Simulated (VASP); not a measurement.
A 63-atom supercell of SiC (zinc blende) holds N on the C site with a neighbouring Si vacancy in charge state +1. It is relaxed twice: without spin polarisation (closed shell, 0 μB), and spin-polarised with the total moment held at 2 μB. All values below come from PBE GGA, VASP's PBE PAW potentials (set 64) (plane waves; VASP 6.6.1). Run with PREC = Normal, LREAL = Auto, ISYM = 0, NELECT = 252.0, EDIFF = 1E-5, 400 eV cut-off, 1×1×1 Γ-centred mesh, Gaussian smearing of 0.050 eV, potentials Si C N.

The cell is charged, with a uniform compensating background. The supercell is sampled at Γ alone, which is coarse: total energies, pressure and levels can be off, energies of defects by several tenths of an eV.

Problem. Which spin state lies lower, and by how much?

Solution. The state with 0 μB lies lower, by 0.27 eV.

The cell is a supercell with a defect, built from SiC (zinc blende).
